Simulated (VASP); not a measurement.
# Which magnetic order does AlV2C take?, part 2 of 4

Wanted: the lowest of several collinear orders of AlV2C. The start is a computed cell from the Materials Project.

VASP 6.6.1, plane waves and PAW; the level of theory is named at each step.

Still holding for the runs below: The k-mesh is coarse for a metal. A U on the itinerant d states of such a compound is hard to justify; it moves the bands at the Fermi level.

So far: Set-up; Magnetic order, start order fm, signs ++++.

### 2. Magnetic order, start order fm, signs ++++ (continued)

Level of this step: PBEsol, DFT+U (V d 2 eV), spin-polarised, from parallel moments; plane waves and PAW (V, Al, C) (VASP).

Spin density in the ac plane at fractional y = 0.333, with atoms of V and Al within 0.2 Å of it.

Ten even steps from '_' (0.00 e/Å³) to '@' (0.11 e/Å³), each cell a mean:
```
______________________________
____....______________________
____....______________________
______________________________
______________________________
______________________________
______________________________
______________________________
______________________________
______________________________
____....______________________
______________________________
______________..::::::::::..__
____________..--**%%@@%%**--..
____________..--++######++--..
______________..............__
______________________________
______________________________
______________________________
______________________________
____________..::----------::..
____________..--**@@@@@@**--..
____________..--++**##**++--..
________________..______..____
```
Columns run along a (2.9 Å), rows up along c (13.1 Å). Atoms in or near the plane, at fractional coordinates: V at (0.67, 0.09), V at (0.67, 0.41), Al at (0.67, 0.75).

Valence density in the ac plane at fractional y = 0.333, with atoms of V and Al within 0.2 Å of it. It is the smooth field of the valence electrons, not physical close to the nuclei.

Ten even steps from '_' (0.0 e/Å³) to '@' (2.0 e/Å³), each cell a mean:
```
::::----::::......______......
..::::::::......__________....
..............______________..
____________..................
____________......______......
______________________________
______________________________
____________..................
____________..................
..............______________..
..::::::::......__________....
::::----::::........__........
::::::::::::..::::::::::::::..
............::--**%%@@%%**--::
..________....--++##%%##++--..
____________..................
______________________________
______________________________
______________________________
______________________________
____________....::------::....
............::==**@@@@@@**==::
............::--==******==--::
::::----::::..................
```
Columns run along a (2.9 Å), rows up along c (13.1 Å). Atoms in or near the plane, at fractional coordinates: V at (0.67, 0.09), V at (0.67, 0.41), Al at (0.67, 0.75).

The largest moment at the end is 0.16 μB, and the moments of the cell sum to 0.64 μB.

### 3. Magnetic order, start order AFM 1, signs +-+-

This step: PBEsol, DFT+U (V d 2 eV), spin-polarised, from moments of both signs; plane waves and PAW (V, Al, C) (VASP 6.6.1).

Input file INCAR:

```
SYSTEM = AlV2C
PREC = Normal
ENCUT = 480
EDIFF = 1E-06
NELM = 150
ISMEAR = 0
SIGMA = 0.05
LREAL = .FALSE.
ALGO = Normal
GGA = PS
NBANDS = 31
ISPIN = 2
MAGMOM = 2 -2 2 -2 0 0 0 0
LDAU = .TRUE.
LDAUTYPE = 2
LDAUL = 2 -1 -1
LDAUU = 2 0 0
LDAUJ = 0 0 0
LDAUPRINT = 1
LASPH = .TRUE.
LMAXMIX = 4
LORBIT = 11
LWAVE = .FALSE.
LCHARG = .TRUE.
AMIX = 0.2
BMIX = 1E-04
AMIX_MAG = 0.8
BMIX_MAG = 1E-04
```

Input file POSCAR:

```
AlV2C
1.0
    2.8875990726      0.0000000000      0.0000000000
   -1.4437995363      2.5007341528      0.0000000000
    0.0000000000      0.0000000000     13.1048231100
V Al C
4 2 2
Direct
    0.3333333333      0.6666666667      0.9136157800
    0.6666666667      0.3333333333      0.0863842200
    0.6666666667      0.3333333333      0.4136157800
    0.3333333333      0.6666666667      0.5863842200
    0.6666666667      0.3333333333      0.7500000000
    0.3333333333      0.6666666667      0.2500000000
    0.0000000000      0.0000000000      0.5000000000
    0.0000000000      0.0000000000      0.0000000000
```

Input file KPOINTS:

```
Automatic mesh
0
Gamma
7 7 2
0 0 0
```

Potentials, in the order of the species: V, Al and C (PBE family, release 64).

Run with:

```console
$ mpirun -np 1 vasp_std
```

Output:

```text
[banner, memory and clock lines left out]
running    1 mpi-ranks, on    1 nodes
 distrk:  each k-point on    1 cores,    1 groups
 distr:  one band on    1 cores,    1 groups

 POSCAR found type information on POSCAR V AlC
 POSCAR found :  3 types and       8 ions
 [... a notice as in an earlier step ...]

 LDA part: xc-table for (Slater+PW92), standard interpolation
 POSCAR, INCAR and KPOINTS ok, starting setup
 FFT: planning ... GRIDC
 FFT: planning ... GRID_SOFT
 FFT: planning ... GRID
 WAVECAR not read
 entering main loop
       N       E                     dE             d eps       ncg     rms          rms(c)
DAV:   1     0.223007622451E+03    0.22301E+03   -0.11129E+04  1984   0.109E+03
DAV:   2    -0.279156769077E+02   -0.25092E+03   -0.23241E+03  1984   0.262E+02
DAV:   3    -0.738308407022E+02   -0.45915E+02   -0.43452E+02  3062   0.109E+02
DAV:   4    -0.767695989865E+02   -0.29388E+01   -0.28943E+01  3222   0.344E+01
DAV:   5    -0.768396224511E+02   -0.70023E-01   -0.69907E-01  3103   0.556E+00    0.473E+01
DAV:   6    -0.621102753248E+02    0.14729E+02   -0.34282E+01  3234   0.556E+01    0.173E+01
DAV:   7    -0.610599867613E+02    0.10503E+01   -0.10095E+01  3260   0.246E+01    0.587E+00
DAV:   8    -0.609188829194E+02    0.14110E+00   -0.84961E-01  2976   0.628E+00    0.492E+00
DAV:   9    -0.608687582178E+02    0.50125E-01   -0.11753E+00  3570   0.576E+00    0.160E+00
DAV:  10    -0.608476254318E+02    0.21133E-01   -0.17472E-01  3130   0.373E+00    0.761E-01
DAV:  11    -0.608534072710E+02   -0.57818E-02   -0.19561E-02  3125   0.114E+00    0.624E-01
DAV:  12    -0.608647323683E+02   -0.11325E-01   -0.42664E-02  3684   0.192E+00    0.187E-01
DAV:  13    -0.608654499933E+02   -0.71763E-03   -0.36937E-03  2391   0.496E-01    0.164E-01
DAV:  14    -0.608657988658E+02   -0.34887E-03   -0.55756E-04  3656   0.181E-01    0.990E-02
DAV:  15    -0.608658854600E+02   -0.86594E-04   -0.34449E-04  3693   0.164E-01    0.405E-02
DAV:  16    -0.608658833317E+02    0.21283E-05   -0.13912E-04  2986   0.779E-02    0.126E-02
DAV:  17    -0.608658852929E+02   -0.19612E-05   -0.11679E-05  2634   0.248E-02    0.897E-03
DAV:  18    -0.608658853068E+02   -0.13911E-07   -0.17324E-06  1703   0.105E-02
   1 F= -.60865885E+02 E0= -.60860469E+02  d E =-.108320E-01  mag=    -0.0000
```

The job ended after 44 s (1 MPI rank of Intel Xeon 6975P-C (Granite Rapids), shared host; peak memory 0.19 GiB).

OUTCAR, selected parts (step 3):

```text
 Found     16 irreducible k-points:

   NELECT =      34.0000    total number of electrons

atom =   1  type =  1  l = 2

 onsite density matrix

spin component  1

  0.3600 -0.0000 -0.0000  0.0748  0.0000
 -0.0000  0.4101 -0.0000  0.0000  0.0748
 -0.0000 -0.0000  0.3334 -0.0000 -0.0000
  0.0748  0.0000 -0.0000  0.4101 -0.0000
  0.0000  0.0748 -0.0000 -0.0000  0.3600

spin component  2

 occupancies and eigenvectors

  o =  0.3061  v =  0.0000  0.5842 -0.0000  0.0000 -0.8116  0.0000  0.0000  0.0000  0.0000  0.0000      0.0000  0.0000  0.0000  0.0000  0.0000  0.0000  0.0000  0.0000  0.0000  0.0000
  o =  0.3061  v = -0.8116 -0.0000 -0.0000  0.5842  0.0000  0.0000  0.0000  0.0000  0.0000  0.0000      0.0000  0.0000  0.0000  0.0000  0.0000  0.0000  0.0000  0.0000  0.0000  0.0000
  o =  0.3062  v =  0.0000  0.0000  0.0000  0.0000  0.0000  0.0000  0.5840 -0.0000  0.0000 -0.8117      0.0000  0.0000  0.0000  0.0000  0.0000  0.0000  0.0000  0.0000  0.0000  0.0000
  o =  0.3062  v =  0.0000  0.0000  0.0000  0.0000  0.0000 -0.8117 -0.0000 -0.0000  0.5840  0.0000      0.0000  0.0000  0.0000  0.0000  0.0000  0.0000  0.0000  0.0000  0.0000  0.0000
  o =  0.3334  v =  0.0000  0.0000  1.0000  0.0000 -0.0000  0.0000  0.0000  0.0000  0.0000  0.0000      0.0000  0.0000  0.0000  0.0000  0.0000  0.0000  0.0000  0.0000  0.0000  0.0000
  o =  0.3334  v =  0.0000  0.0000  0.0000  0.0000  0.0000  0.0000  0.0000  1.0000  0.0000 -0.0000      0.0000  0.0000  0.0000  0.0000  0.0000  0.0000  0.0000  0.0000  0.0000  0.0000
  o =  0.4639  v =  0.0000 -0.8116  0.0000 -0.0000 -0.5842  0.0000  0.0000  0.0000  0.0000  0.0000      0.0000  0.0000  0.0000  0.0000  0.0000  0.0000  0.0000  0.0000  0.0000  0.0000
  o =  0.4639  v =  0.5842 -0.0000 -0.0000  0.8116  0.0000  0.0000  0.0000  0.0000  0.0000  0.0000      0.0000  0.0000  0.0000  0.0000  0.0000  0.0000  0.0000  0.0000  0.0000  0.0000
  o =  0.4639  v =  0.0000  0.0000  0.0000  0.0000  0.0000  0.0000 -0.8117  0.0000 -0.0000 -0.5840      0.0000  0.0000  0.0000  0.0000  0.0000  0.0000  0.0000  0.0000  0.0000  0.0000
  o =  0.4639  v =  0.0000  0.0000  0.0000  0.0000  0.0000  0.5840 -0.0000 -0.0000  0.8117  0.0000      0.0000  0.0000  0.0000  0.0000  0.0000  0.0000  0.0000  0.0000  0.0000  0.0000

atom =   2  type =  1  l = 2

 onsite density matrix

spin component  1

spin component  2

 occupancies and eigenvectors

  o =  0.3061  v =  0.0000  0.0000  0.0000  0.0000  0.0000  0.0000  0.5842 -0.0000  0.0000 -0.8116      0.0000  0.0000  0.0000  0.0000  0.0000  0.0000  0.0000  0.0000  0.0000  0.0000
  o =  0.3061  v =  0.0000  0.0000  0.0000  0.0000  0.0000 -0.8116 -0.0000 -0.0000  0.5842  0.0000      0.0000  0.0000  0.0000  0.0000  0.0000  0.0000  0.0000  0.0000  0.0000  0.0000
  o =  0.3062  v = -0.0000  0.5840 -0.0000  0.0000 -0.8117  0.0000  0.0000  0.0000  0.0000  0.0000      0.0000  0.0000  0.0000  0.0000  0.0000  0.0000  0.0000  0.0000  0.0000  0.0000
  o =  0.3062  v =  0.8117  0.0000 -0.0000 -0.5840 -0.0000  0.0000  0.0000  0.0000  0.0000  0.0000      0.0000  0.0000  0.0000  0.0000  0.0000  0.0000  0.0000  0.0000  0.0000  0.0000
  o =  0.3334  v =  0.0000  0.0000  0.0000  0.0000  0.0000  0.0000 -0.0000 -1.0000 -0.0000  0.0000      0.0000  0.0000  0.0000  0.0000  0.0000  0.0000  0.0000  0.0000  0.0000  0.0000
  o =  0.3334  v =  0.0000 -0.0000 -1.0000 -0.0000  0.0000  0.0000  0.0000  0.0000  0.0000  0.0000      0.0000  0.0000  0.0000  0.0000  0.0000  0.0000  0.0000  0.0000  0.0000  0.0000
  o =  0.4639  v =  0.0000  0.0000  0.0000  0.0000  0.0000  0.0000 -0.8116  0.0000 -0.0000 -0.5842      0.0000  0.0000  0.0000  0.0000  0.0000  0.0000  0.0000  0.0000  0.0000  0.0000
  o =  0.4639  v =  0.0000  0.0000  0.0000  0.0000  0.0000  0.5842 -0.0000 -0.0000  0.8116  0.0000      0.0000  0.0000  0.0000  0.0000  0.0000  0.0000  0.0000  0.0000  0.0000  0.0000
  o =  0.4639  v =  0.0000  0.8117 -0.0000  0.0000  0.5840  0.0000  0.0000  0.0000  0.0000  0.0000      0.0000  0.0000  0.0000  0.0000  0.0000  0.0000  0.0000  0.0000  0.0000  0.0000
  o =  0.4639  v = -0.5840  0.0000 -0.0000 -0.8117  0.0000  0.0000  0.0000  0.0000  0.0000  0.0000      0.0000  0.0000  0.0000  0.0000  0.0000  0.0000  0.0000  0.0000  0.0000  0.0000

atom =   3  type =  1  l = 2

 onsite density matrix

spin component  1

  0.3600  0.0000 -0.0000 -0.0748  0.0000
  0.0000  0.4101  0.0000  0.0000 -0.0748
 -0.0000  0.0000  0.3334  0.0000 -0.0000
 -0.0748  0.0000  0.0000  0.4101  0.0000
  0.0000 -0.0748 -0.0000  0.0000  0.3600

spin component  2

 occupancies and eigenvectors

  o =  0.3061  v =  0.0000 -0.5842 -0.0000 -0.0000 -0.8116  0.0000  0.0000  0.0000  0.0000  0.0000      0.0000  0.0000  0.0000  0.0000  0.0000  0.0000  0.0000  0.0000  0.0000  0.0000
  o =  0.3061  v = -0.8116  0.0000 -0.0000 -0.5842  0.0000  0.0000  0.0000  0.0000  0.0000  0.0000      0.0000  0.0000  0.0000  0.0000  0.0000  0.0000  0.0000  0.0000  0.0000  0.0000
  o =  0.3062  v =  0.0000  0.0000  0.0000  0.0000  0.0000 -0.0000 -0.5840 -0.0000 -0.0000 -0.8117      0.0000  0.0000  0.0000  0.0000  0.0000  0.0000  0.0000  0.0000  0.0000  0.0000
  o =  0.3062  v =  0.0000  0.0000  0.0000  0.0000  0.0000 -0.8117  0.0000  0.0000 -0.5840  0.0000      0.0000  0.0000  0.0000  0.0000  0.0000  0.0000  0.0000  0.0000  0.0000  0.0000
[...]
atom =   4  type =  1  l = 2

 onsite density matrix

spin component  1

spin component  2

 occupancies and eigenvectors

  o =  0.3061  v =  0.0000  0.0000  0.0000  0.0000  0.0000  0.0000  0.5842  0.0000  0.0000  0.8116      0.0000  0.0000  0.0000  0.0000  0.0000  0.0000  0.0000  0.0000  0.0000  0.0000
  o =  0.3061  v =  0.0000  0.0000  0.0000  0.0000  0.0000 -0.8116  0.0000  0.0000 -0.5842  0.0000      0.0000  0.0000  0.0000  0.0000  0.0000  0.0000  0.0000  0.0000  0.0000  0.0000
  o =  0.3062  v =  0.0000  0.5840  0.0000  0.0000  0.8117  0.0000  0.0000  0.0000  0.0000  0.0000      0.0000  0.0000  0.0000  0.0000  0.0000  0.0000  0.0000  0.0000  0.0000  0.0000
  o =  0.3062  v = -0.8117  0.0000  0.0000 -0.5840  0.0000  0.0000  0.0000  0.0000  0.0000  0.0000      0.0000  0.0000  0.0000  0.0000  0.0000  0.0000  0.0000  0.0000  0.0000  0.0000
  o =  0.3334  v =  0.0000  0.0000  0.0000  0.0000  0.0000  0.0000  0.0000 -1.0000  0.0000  0.0000      0.0000  0.0000  0.0000  0.0000  0.0000  0.0000  0.0000  0.0000  0.0000  0.0000
  o =  0.3334  v =  0.0000  0.0000 -1.0000  0.0000  0.0000  0.0000  0.0000  0.0000  0.0000  0.0000      0.0000  0.0000  0.0000  0.0000  0.0000  0.0000  0.0000  0.0000  0.0000  0.0000
  o =  0.4639  v =  0.0000  0.0000  0.0000  0.0000  0.0000  0.0000 -0.8116 -0.0000 -0.0000  0.5842      0.0000  0.0000  0.0000  0.0000  0.0000  0.0000  0.0000  0.0000  0.0000  0.0000
  o =  0.4639  v =  0.0000  0.0000  0.0000  0.0000  0.0000 -0.5842 -0.0000 -0.0000  0.8116  0.0000      0.0000  0.0000  0.0000  0.0000  0.0000  0.0000  0.0000  0.0000  0.0000  0.0000
  o =  0.4639  v =  0.0000 -0.8117 -0.0000 -0.0000  0.5840  0.0000  0.0000  0.0000  0.0000  0.0000      0.0000  0.0000  0.0000  0.0000  0.0000  0.0000  0.0000  0.0000  0.0000  0.0000
  o =  0.4639  v = -0.5840 -0.0000 -0.0000  0.8117  0.0000  0.0000  0.0000  0.0000  0.0000  0.0000      0.0000  0.0000  0.0000  0.0000  0.0000  0.0000  0.0000  0.0000  0.0000  0.0000

 E-fermi :   7.5982

 spin component 1
 k-point     1 :       0.0000    0.0000    0.0000
  band No.  band energies     occupation
    ...
     14       7.0257      1.00000
     15       7.4534      0.99998
     16       7.4534      0.99998
     17       7.4666      0.99990
     18       7.4666      0.99990
     19       8.0484      0.00000
     20       8.0484      0.00000
     21       8.0882      0.00000
     22       8.0882      0.00000
     23       9.0368      0.00000
    ...

 k-point     2 :       0.1429   -0.0000    0.0000
  band No.  band energies     occupation
    ...
     13       6.6505      1.00000
     14       6.8895      1.00000
     15       6.9270      1.00000
     16       7.2729      1.00000
     17       7.5874      0.61996
     18       7.7371      0.00004
     19       7.7656      0.00000
     20       7.9973      0.00000
     21       8.0374      0.00000
     22       8.0676      0.00000
    ...

 k-point     3 :       0.2857   -0.0000    0.0000
  band No.  band energies     occupation
    ...
     12       5.6863      1.00000
     13       5.8251      1.00000
     14       6.0301      1.00000
     15       6.6375      1.00000
     16       6.8055      1.00000
     17       7.9191      0.00000
     18       8.0826      0.00000
     19       8.1657      0.00000
     20       8.1921      0.00000
     21       8.7151      0.00000
    ...

 k-point     4 :       0.4286    0.0000    0.0000
  band No.  band energies     occupation
    ...
     12       5.2094      1.00000
     13       5.2952      1.00000
     14       5.4266      1.00000
     15       5.8762      1.00000
     16       5.9989      1.00000
     17       8.3520      0.00000
     18       8.4687      0.00000
     19       8.5968      0.00000
     20       8.6529      0.00000
     21       9.2907      0.00000
    ...

  Total        0.0911762      0.0911762     -0.3745940      0.0000000      0.0000000      0.0000000
  in kB        1.5436771      1.5436771     -6.3421404      0.0000000      0.0000000      0.0000000
  external PRESSURE =      -1.0849287 kB  Pullay stress =       0.0000000 kB

 POSITION                                       TOTAL-FORCE (eV/Angst)
 -----------------------------------------------------------------------------------
     -0.00000      1.66716     11.97277        -0.000000      0.000000     -0.084860
      1.44380      0.83358      1.13205         0.000000     -0.000000      0.084860
      1.44380      0.83358      5.42036         0.000000     -0.000000     -0.084860
     -0.00000      1.66716      7.68446        -0.000000     -0.000000      0.084860
      1.44380      0.83358      9.82862         0.000000      0.000000      0.000000
     -0.00000      1.66716      3.27621         0.000000     -0.000000      0.000000
      0.00000      0.00000      6.55241         0.000000     -0.000000      0.000000
      0.00000      0.00000      0.00000         0.000000     -0.000000      0.000000
 -----------------------------------------------------------------------------------
    total drift:                               -0.000000      0.000000     -0.000000

  FREE ENERGIE OF THE ION-ELECTRON SYSTEM (eV)
  ---------------------------------------------------
  free  energy   TOTEN  =       -60.8658853068 eV

  energy  without entropy=      -60.8550532841  energy(sigma->0) =      -60.86046930

 total charge
# of ion       s       p       d       tot
------------------------------------------
    1        0.513   0.884   3.697   5.094
    2        0.513   0.884   3.697   5.094
    3        0.513   0.884   3.697   5.094
    4        0.513   0.884   3.697   5.094
    5        0.419   0.396   0.000   0.815
    6        0.419   0.396   0.000   0.815
    7        0.898   1.569   0.000   2.467
    8        0.898   1.569   0.000   2.467
--------------------------------------------------
tot          4.688   7.463  14.788  26.939

 magnetization (x)
# of ion       s       p       d       tot
------------------------------------------
    1       -0.000  -0.000  -0.000  -0.000
    2        0.000   0.000   0.000   0.000
    3       -0.000  -0.000  -0.000  -0.000
    4        0.000   0.000   0.000   0.000
    5        0.000   0.000   0.000   0.000
    6        0.000   0.000   0.000   0.000
    7        0.000   0.000   0.000   0.000
    8        0.000   0.000   0.000   0.000
--------------------------------------------------
tot          0.000   0.000   0.000   0.000

[... 9 parts as in an earlier step ...]

[... 4 further parts left out ...]
```

This step gave:

| Quantity | Value |
| --- | --- |
| electronic cycles | 18 |
| free energy (TOTEN) | -60.8659 eV |
| energy at zero smearing | -60.8605 eV |
| Fermi energy | 7.598 eV |

The spin moment in the PAW sphere vanishes on all atoms.

Force by atom:

```
atom  x (eV/Å)  y (eV/Å)  z (eV/Å)    size
  V1    0.0000    0.0000   -0.0849  0.0849
  V2    0.0000    0.0000    0.0849  0.0849
  V3    0.0000    0.0000   -0.0849  0.0849
  V4    0.0000    0.0000    0.0849  0.0849
 Al5    0.0000    0.0000    0.0000  0.0000
 Al6    0.0000    0.0000    0.0000  0.0000
  C7    0.0000    0.0000    0.0000  0.0000
  C8    0.0000    0.0000    0.0000  0.0000
```

(Part 2 of 4 ends here.)

[Lines on the potential files, build, host, timing and source positions are cut from VASP's logs without a mark.]

[Logs are printed without paths, hosts, clocks, repeated set-up lines and the standing remarks that a program may print on its own settings, such as how far it seeks lower states.]

[Hosts, paths, dates, database ids (printed as entryN), source tags and the programs' standing remarks are cut or masked in the printed files.]

[In band tables of VASP the shares of atoms and orbitals are scaled to a sum of 1 inside the atoms' spheres.]

[Runs that stopped without an error message from VASP are left out.]
